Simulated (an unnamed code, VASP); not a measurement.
**Cu (Cu(311) slab) in two plane-wave programs**

Wanted: the spread between two codes on one cell, functional and k mesh. The cell is taken from a series of runs on this material, whose earlier steps may have relaxed, scaled, displaced or heated it; both programs get it as it stands.

Method: plane waves, with VASP 6.6.1 beside it; r2SCAN, in the unnamed code.

## 1. The starting structure

The cell holds 24 atoms: 24 Cu. Cell: a = 5.141 Å, b = 4.452 Å, c = 27.056 Å, α = 90.0°, β = 90.0°, γ = 106.8°. It derives from Cu. Slab of Cu cut on (3 1 1), 12.1 A thick, 2 x 1 surface cells, both faces free; (so at first; earlier steps may have moved the atoms). Lattice constants are starting values near those of PBE. Vacuum lies along c.

## 2. VASP: single point, r2SCAN

With cell and atoms fixed, the geometry can't cause a difference; cores, projectors, grids and the points listed under the comparison can.

Lines of VASP's logs that name or quote its potential files are left out.

Input file INCAR:

```
SYSTEM = Cu
PREC = Accurate
ENCUT = 580
EDIFF = 1E-06
NELM = 120
ISMEAR = -1
SIGMA = 0.1
LREAL = .FALSE.
ALGO = Normal
METAGGA = R2SCAN
LASPH = .TRUE.
NBANDS = 163
LORBIT = 11
LWAVE = .FALSE.
LCHARG = .FALSE.
ISIF = 2
GGA_COMPAT = .FALSE.
LMIXTAU = .TRUE.
```

Input file POSCAR:

```
Cu
1.0
    5.1406700000      0.0000000000      0.0000000000
   -1.2851700000      4.2624200000      0.0000000000
    0.0000000000      0.0000000000     27.0559300000
Cu
24
Direct
    0.2270100000      0.9106800000      0.2823100000
    0.0904100000      0.3642700000      0.3171500000
    0.4528300000      0.8138200000      0.3589300000
    0.3172700000      0.2720500000      0.3992900000
    0.1812900000      0.7274700000      0.4392100000
    0.0452000000      0.1818800000      0.4800400000
    0.4093400000      0.6363100000      0.5199600000
    0.2732600000      0.0907200000      0.5607900000
    0.1372800000      0.5461300000      0.6007100000
    0.0017200000      0.0043600000      0.6410700000
    0.3641400000      0.4539100000      0.6828500000
    0.2275400000      0.9075000000      0.7176900000
    0.7270100000      0.9106800000      0.2823100000
    0.5904100000      0.3642700000      0.3171500000
    0.9528300000      0.8138200000      0.3589300000
    0.8172700000      0.2720500000      0.3992900000
    0.6812900000      0.7274700000      0.4392100000
    0.5452000000      0.1818800000      0.4800400000
    0.9093400000      0.6363100000      0.5199600000
    0.7732600000      0.0907200000      0.5607900000
    0.6372800000      0.5461300000      0.6007100000
    0.5017200000      0.0043600000      0.6410700000
    0.8641400000      0.4539100000      0.6828500000
    0.7275400000      0.9075000000      0.7176900000
```

Input file KPOINTS:

```
Automatic mesh
0
Gamma
7 8 1
0 0 0
```

The projector-augmented-wave data sets are Cu (PBE family, release 64).

Run with:

```
> export OMP_NUM_THREADS=3
> mpirun -np 1 vasp_std
```

Numbers of over 12 decimals in the logs are rounded to 6 here.

The program printed:

```text
[banner, memory and clock lines left out]
running    1 mpi-ranks, on    1 nodes
 distrk:  each k-point on    1 cores,    1 groups
 distr:  one band on    1 cores,    1 groups
 Offloading initialized ...    1 GPUs detected
 POSCAR found type information on POSCAR Cu
 POSCAR found :  1 types and      24 ions
|                                                                             |
|               ----> ADVICE to this user running VASP <----                  |
|                                                                             |
|     You have a (more or less) 'large supercell' and for larger cells it     |
|     might be more efficient to use real-space projection operators.         |
|     Therefore, try LREAL= Auto in the INCAR file.                           |
|     Mind: For very accurate calculation, you might also keep the            |
|     reciprocal projection scheme (i.e. LREAL=.FALSE.).                      |
|                                                                             |

|                                                                             |
|               ----> ADVICE to this user running VASP <----                  |
|                                                                             |
|     You enforced a specific xc type in the INCAR file but a different       |
|     [... a line on the potential file left out ...]
|     I HOPE YOU KNOW WHAT YOU ARE DOING!                                     |
|                                                                             |

 LDA part: xc-table for (None), standard interpolation
 POSCAR, INCAR and KPOINTS ok, starting setup
 FFT: planning ... GRIDC
 FFT: planning ... GRID_SOFT
 FFT: planning ... GRID
 WAVECAR not read
 entering main loop
       N       E                     dE             d eps       ncg     rms          rms(c)
DAV:   1     0.262237103972E+04    0.26224E+04   -0.12160E+05  9454   0.252E+03
DAV:   2     0.179966067152E+03   -0.24424E+04   -0.23549E+04  9454   0.537E+02
DAV:   3    -0.281114039707E+03   -0.46108E+03   -0.42557E+03  9454   0.265E+02
DAV:   4    -0.315279842934E+03   -0.34166E+02   -0.32835E+02 10349   0.998E+01
DAV:   5    -0.316153144706E+03   -0.87330E+00   -0.86897E+00 10468   0.155E+01    0.371E+01
DAV:   6    -0.268579431551E+03    0.47574E+02   -0.32275E+02 10612   0.161E+02    0.247E+01
DAV:   7    -0.254275628123E+03    0.14304E+02   -0.53081E+01 11252   0.899E+01    0.655E+00
DAV:   8    -0.254827825532E+03   -0.55220E+00   -0.99990E+00 11209   0.470E+01    0.278E+00
DAV:   9    -0.255061332292E+03   -0.23351E+00   -0.60937E+00 11764   0.229E+01    0.401E+00
DAV:  10    -0.255068938446E+03   -0.76062E-02   -0.13858E+00 10836   0.183E+01    0.344E+00
DAV:  11    -0.254857500073E+03    0.21144E+00   -0.62217E-01 10497   0.949E+00    0.439E-01
DAV:  12    -0.254882828869E+03   -0.25329E-01   -0.21299E-01 11004   0.364E+00    0.503E-01
DAV:  13    -0.254885699448E+03   -0.28706E-02   -0.45344E-02 10452   0.337E+00    0.474E-01
DAV:  14    -0.254885858523E+03   -0.15908E-03   -0.13960E-02 10732   0.228E+00    0.466E-01
[...]
DAV:  24    -0.254886674624E+03   -0.22442E-04   -0.13997E-05 11036   0.509E-02    0.107E-02
DAV:  25    -0.254886711686E+03   -0.37062E-04   -0.81028E-06 10222   0.445E-02    0.685E-03
DAV:  26    -0.254886742283E+03   -0.30597E-04   -0.31129E-05 10205   0.525E-02    0.102E-02
DAV:  27    -0.254886767461E+03   -0.25178E-04   -0.63836E-06 10137   0.308E-02    0.429E-03
DAV:  28    -0.254886787468E+03   -0.20007E-04   -0.29692E-06  6776   0.178E-02    0.196E-03
DAV:  29    -0.254886798610E+03   -0.11142E-04   -0.17195E-06  6612   0.161E-02    0.110E-03
DAV:  30    -0.254886800727E+03   -0.21175E-05   -0.69326E-07  6361   0.806E-03    0.747E-04
DAV:  31    -0.254886801293E+03   -0.56528E-06   -0.30011E-07  5899   0.454E-03
   1 F= -.25488680E+03 E0= -.25477200E+03  d E =-.229608E+00
```

OUTCAR, selected parts (step 2):

```text
ion  position               nearest neighbor table
   1  0.227  0.911  0.282-  15 2.47   3 2.47   2 2.51  14 2.51   2 2.51  13 2.57  13 2.57
   2  0.090  0.364  0.317-   1 2.51  13 2.51   1 2.51  15 2.57   3 2.57  14 2.57  14 2.57   4 2.60
                            16 2.60  15 2.60
   3  0.453  0.814  0.359-  13 2.47   1 2.47   5 2.55  17 2.55   4 2.55  14 2.57   2 2.57  15 2.57
                            15 2.57  16 2.58   4 2.58  14 2.60
   4  0.317  0.272  0.399-   3 2.55   5 2.56   6 2.56  18 2.56   5 2.57  17 2.57  16 2.57  16 2.57
                            15 2.58   3 2.58   2 2.60  14 2.60
   5  0.181  0.727  0.439-   3 2.55  15 2.55   4 2.56  19 2.56   4 2.57   7 2.57  16 2.57  17 2.57
                            17 2.57   6 2.57  18 2.57   6 2.57
   6  0.045  0.182  0.480-  19 2.56  20 2.56   4 2.56  19 2.56   7 2.56  16 2.56   8 2.57  18 2.57
                            18 2.57   5 2.57  17 2.57   5 2.57
   7  0.409  0.636  0.520-  18 2.56  17 2.56   9 2.56  18 2.56   6 2.56  21 2.56   5 2.57  19 2.57
                            19 2.57   8 2.57  20 2.57   8 2.57
   8  0.273  0.091  0.561-  10 2.55  22 2.55   9 2.56  18 2.56   9 2.57   6 2.57  21 2.57  20 2.57
                            20 2.57   7 2.57  19 2.57   7 2.57
   9  0.137  0.546  0.601-  10 2.55   8 2.56   7 2.56  19 2.56   8 2.57  20 2.57  21 2.57  21 2.57
                            22 2.58  10 2.58  11 2.60  23 2.60
  10  0.002  0.004  0.641-  24 2.47  12 2.47   8 2.55  20 2.55   9 2.55  23 2.57  11 2.57  22 2.57
                            22 2.57  21 2.58   9 2.58  23 2.60
  11  0.364  0.454  0.683-  12 2.51  24 2.51  12 2.51  22 2.57  10 2.57  23 2.57  23 2.57   9 2.60
                            21 2.60  22 2.60
  12  0.228  0.907  0.718-  22 2.47  10 2.47  11 2.51  23 2.51  11 2.51  24 2.57  24 2.57
  13  0.727  0.911  0.282-   3 2.47  15 2.47  14 2.51   2 2.51  14 2.51   1 2.57   1 2.57
  14  0.590  0.364  0.317-  13 2.51   1 2.51  13 2.51   3 2.57  15 2.57   2 2.57   2 2.57  16 2.60
                             4 2.60   3 2.60
  15  0.953  0.814  0.359-   1 2.47  13 2.47  17 2.55   5 2.55  16 2.55   2 2.57  14 2.57   3 2.57
                             3 2.57   4 2.58  16 2.58   2 2.60
  16  0.817  0.272  0.399-  15 2.55  17 2.56  18 2.56   6 2.56  17 2.57   5 2.57   4 2.57   4 2.57
                             3 2.58  15 2.58  14 2.60   2 2.60
  17  0.681  0.727  0.439-  15 2.55   3 2.55  16 2.56   7 2.56  16 2.57  19 2.57   4 2.57   5 2.57
                             5 2.57  18 2.57   6 2.57  18 2.57
  18  0.545  0.182  0.480-   7 2.56   8 2.56  16 2.56   7 2.56  19 2.56   4 2.56  20 2.57   6 2.57
                             6 2.57  17 2.57   5 2.57  17 2.57
  19  0.909  0.636  0.520-   6 2.56   5 2.56  21 2.56   6 2.56  18 2.56   9 2.56  17 2.57   7 2.57
                             7 2.57  20 2.57   8 2.57  20 2.57
  20  0.773  0.091  0.561-  22 2.55  10 2.55  21 2.56   6 2.56  21 2.57  18 2.57   9 2.57   8 2.57
                             8 2.57  19 2.57   7 2.57  19 2.57
  21  0.637  0.546  0.601-  22 2.55  20 2.56  19 2.56   7 2.56  20 2.57   8 2.57   9 2.57   9 2.57
                            10 2.58  22 2.58  23 2.60  11 2.60
  22  0.502  0.004  0.641-  12 2.47  24 2.47  20 2.55   8 2.55  21 2.55  11 2.57  23 2.57  10 2.57
                            10 2.57   9 2.58  21 2.58  11 2.60
  23  0.864  0.454  0.683-  24 2.51  12 2.51  24 2.51  10 2.57  22 2.57  11 2.57  11 2.57  21 2.60
                             9 2.60  10 2.60
  24  0.728  0.907  0.718-  10 2.47  22 2.47  23 2.51  11 2.51  23 2.51  12 2.57  12 2.57

  LATTYP: Found a simple monoclinic cell.
 ALAT       =     4.4519530754
 B/A-ratio  =     6.0773169757
 C/A-ratio  =     1.1546999515
 COS(beta)  =    -0.2886755494

 Subroutine GETGRP returns: Found  1 space group operations
 (whereof  1 operations were pure point group operations)

The static configuration has the point symmetry C_1 .

 Found     29 irreducible k-points:

   k-points           NKPTS =     29   k-points in BZ     NKDIM =     29   number of bands    NBANDS=    163

   dimension x,y,z NGX =    40 NGY =   36 NGZ =  216
   dimension x,y,z NGXF=    80 NGYF=   72 NGZF=  432

   ENCUT  =  580.0 eV  42.63 Ry    6.53 a.u.  10.09  8.74 53.13*2*pi/ulx,y,z

   NELECT =     264.0000    total number of electrons

 k-points in reciprocal lattice and weights: Automatic mesh
   0.00000000  0.00000000  0.00000000       0.018
   0.14285714  0.00000000  0.00000000       0.036
   0.28571429  0.00000000  0.00000000       0.036
   0.42857143  0.00000000  0.00000000       0.036
   0.00000000  0.12500000  0.00000000       0.036
   0.14285714  0.12500000  0.00000000       0.036
   0.28571429  0.12500000  0.00000000       0.036
   0.42857143  0.12500000  0.00000000       0.036
  -0.42857143  0.12500000  0.00000000       0.036
[...]
0.28571429  0.50000000  0.00000000       0.036
   0.42857143  0.50000000  0.00000000       0.036

 average (electrostatic) potential at core
       1 -75.0224       2 -75.2571       3 -75.4679       4 -75.4119       5 -75.4294
       6 -75.4235       7 -75.4236       8 -75.4294       9 -75.4119      10 -75.4678
      11 -75.2571      12 -75.0224      13 -75.0224      14 -75.2571      15 -75.4679
      16 -75.4119      17 -75.4294      18 -75.4235      19 -75.4236      20 -75.4294
      21 -75.4119      22 -75.4678      23 -75.2571      24 -75.0224

 E-fermi :   1.2486

 k-point     1 :       0.0000    0.0000    0.0000
  band No.  band energies     occupation
    ...
    127       0.6197      1.99630
    128       0.8103      1.97535
    129       0.9799      1.87261
    130       1.1314      1.52723
    131       1.2667      0.91012
    132       1.5269      0.11654
    133       1.8402      0.00538
    134       1.8648      0.00421
    135       2.0152      0.00094
    136       2.8194      0.00000
    ...

 k-point     2 :       0.1429    0.0000    0.0000
  band No.  band energies     occupation
    ...
    127       0.1503      1.99997
    128       0.3947      1.99961
    129       0.6215      1.99623
    130       1.1192      1.56970
    131       1.1916      1.27760
    132       2.0064      0.00102
    133       2.0154      0.00093
    134       2.2868      0.00006
    135       2.7702      0.00000
    136       3.0041      0.00000
    ...

 k-point     3 :       0.2857    0.0000    0.0000
  band No.  band energies     occupation
    ...
    126      -0.3114      2.00000
    127      -0.2969      2.00000
    128       0.0433      1.99999
    129       0.4111      1.99954
    130       1.0419      1.77539
    131       1.6692      0.02938
    132       1.6920      0.02347
    133       2.3403      0.00004
    134       2.4622      0.00001
    135       2.7388      0.00000
    ...

  Total      -13.9661775    -13.2294684     -8.7929023     -0.1805243     -0.1085962     -0.0976786
  in kB      -37.7441549    -35.7531691    -23.7631711     -0.4878740     -0.2934855     -0.2639802
  external PRESSURE =     -32.4201650 kB  Pullay stress =       0.0000000 kB

  energy-cutoff  :      580.00
  volume of cell :      592.84
      direct lattice vectors                 reciprocal lattice vectors
     5.140670000  0.000000000  0.000000000     0.194527173  0.058652241 -0.000000000
    -1.285170000  4.262420000  0.000000000     0.000000000  0.234608509  0.000000000
     0.000000000  0.000000000 27.055930000     0.000000000 -0.000000000  0.036960474

 POSITION                                       TOTAL-FORCE (eV/Angst)
 -----------------------------------------------------------------------------------
     -0.00340      3.88170      7.63816        -0.003441      0.012769      0.275097
     -0.00338      1.55267      8.58079        -0.006125      0.002349      0.119802
      1.28195      3.46884      9.71118        -0.004204     -0.029774      0.003266
      1.28135      1.15959     10.80316        -0.001570     -0.004572     -0.004183
     -0.00297      3.10078     11.88324         0.001095      0.010035      0.015576
     -0.00139      0.77525     12.98793         0.010310      0.006478      0.007737
      1.28652      2.71222     14.06800         0.012738     -0.004547     -0.009747
      1.28815      0.38669     15.17269         0.005325      0.000524     -0.013283
      0.00384      2.32784     16.25277         0.003314      0.003258      0.004414
      0.00324      0.01858     17.34475        -0.005718      0.026340     -0.003834
      1.28857      1.93476     18.47514        -0.005632     -0.004643     -0.118933
      0.00342      3.86815     19.41777        -0.006091     -0.018217     -0.275912
      2.56694      3.88170      7.63816        -0.003441      0.012769      0.275097
      2.56695      1.55267      8.58079        -0.006125      0.002349      0.119802
      3.85229      3.46884      9.71118        -0.004204     -0.029774      0.003266
      3.85168      1.15959     10.80316        -0.001570     -0.004572     -0.004183
      2.56736      3.10078     11.88324         0.001095      0.010035      0.015576
      2.56895      0.77525     12.98793         0.010310      0.006478      0.007737
      3.85685      2.71222     14.06800         0.012738     -0.004547     -0.009747
      3.85848      0.38669     15.17269         0.005325      0.000524     -0.013283
      2.57418      2.32784     16.25277         0.003314      0.003258      0.004414
      2.57357      0.01858     17.34475        -0.005718      0.026340     -0.003834
      3.85891      1.93476     18.47514        -0.005632     -0.004643     -0.118933
      2.57375      3.86815     19.41777        -0.006091     -0.018217     -0.275912
 -----------------------------------------------------------------------------------
    total drift:                               -0.032939     -0.013604     -0.006185

  FREE ENERGIE OF THE ION-ELECTRON SYSTEM (eV)
  ---------------------------------------------------
  free  energy   TOTEN  =      -254.8868012925 eV

  energy  without entropy=     -254.6571933323  energy(sigma->0) =     -254.77199731

 total charge
# of ion       s       p       d       tot
------------------------------------------
    1        0.463   0.253   9.242   9.958
    2        0.450   0.336   9.203   9.989
    3        0.455   0.399   9.193  10.048
    4        0.449   0.382   9.196  10.027
    5        0.453   0.393   9.191  10.037
    6        0.452   0.390   9.192  10.034
    7        0.452   0.390   9.192  10.034
    8        0.453   0.393   9.191  10.037
    9        0.449   0.382   9.196  10.027
   10        0.455   0.399   9.193  10.048
   11        0.450   0.336   9.203   9.989
   12        0.463   0.253   9.242   9.958
   13        0.463   0.253   9.242   9.958
   14        0.450   0.336   9.203   9.989
   15        0.455   0.399   9.193  10.048
   16        0.449   0.382   9.196  10.027
   17        0.453   0.393   9.191  10.037
   18        0.452   0.390   9.192  10.034
   19        0.452   0.390   9.192  10.034
   20        0.453   0.393   9.191  10.037
   21        0.449   0.382   9.196  10.027
   22        0.455   0.399   9.193  10.048
   23        0.450   0.336   9.203   9.989
   24        0.463   0.253   9.242   9.958
--------------------------------------------------
tot         10.891   8.612 220.868 240.371

[... 3 further parts left out ...]
```

(Part 1 of 2 ends here.)

[Lines on the potential files, build, host, timing and source positions are cut from VASP's logs without a mark.]

[Logs are printed without paths, hosts, clocks, repeated set-up lines and the standing remarks that a program may print on its own settings, such as how far it seeks lower states.]

[Hosts, paths, dates, database ids (printed as entryN), source tags and the programs' standing remarks are cut or masked in the printed files.]

[VASP runs that did not converge can be left out without a line of their own.]
